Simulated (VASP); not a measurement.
Data:

```xyz
4
Lattice="3.2896 0.0000 0.0000 -1.6448 2.8489 0.0000 0.0000 0.0000 4.1331" Properties=species:S:1:pos:R:3 pbc="T T T"
Al     0.0000     1.8993     3.0998
Al     1.6448     0.9496     1.0333
N      0.0000     1.8993     1.0333
N      1.6448     0.9496     3.0998
```

Level of theory: r2SCAN meta-GGA, VASP's PBE PAW potentials (set 64) (plane waves; VASP 6.6.1). Numerical set-up: 520 eV cut-off, 10×10×7 Γ-centred mesh, Gaussian smearing of 0.010 eV, potentials Al N.

Q: Give the direction-averaged independent-particle dielectric function (no local fields, no excitons; a broadening of 0.1 eV leaves a tail below the gap, and fine structure carries the noise of the k-mesh).

A: 
```csv
ħω (eV),ε₁,ε₂
0.00,4.28,0.00
0.30,4.28,0.00
0.60,4.29,0.00
0.90,4.31,0.01
1.20,4.33,0.01
1.50,4.36,0.01
1.80,4.40,0.01
2.10,4.44,0.02
2.40,4.50,0.02
2.70,4.56,0.02
3.00,4.64,0.03
3.30,4.73,0.03
3.60,4.85,0.04
4.00,5.05,0.11
4.30,5.15,0.08
4.60,5.43,0.15
4.90,5.45,0.26
5.20,5.85,0.26
5.50,5.79,0.49
5.80,6.49,0.50
6.10,6.93,0.95
6.40,7.41,1.32
6.70,6.64,2.69
7.00,7.82,2.42
7.30,6.59,3.28
7.60,6.05,4.39
8.00,6.92,4.07
8.30,6.83,4.25
8.60,7.16,5.60
8.90,7.02,6.99
9.20,5.48,8.38
9.50,3.41,9.28
9.80,1.29,6.85
10.10,2.39,6.48
10.40,1.29,7.00
10.70,1.57,6.16
11.00,0.95,5.47
11.30,1.01,4.82
11.60,1.78,4.56
12.00,1.94,6.60
```
ε₂ peaks at 9.5 eV (height 9.3); ε₁(0) averages 4.28, so the electronic refractive index below the gap tends to √4.28 = 2.07.

The structure comes from a computed database's AlN entry (P6_3/mmc), with Al and N in flat shared layers. It isn't the wurtzite phase (P6_3mc) that AlN takes at ambient conditions, so the spectrum isn't that of ordinary AlN. It was relaxed first.
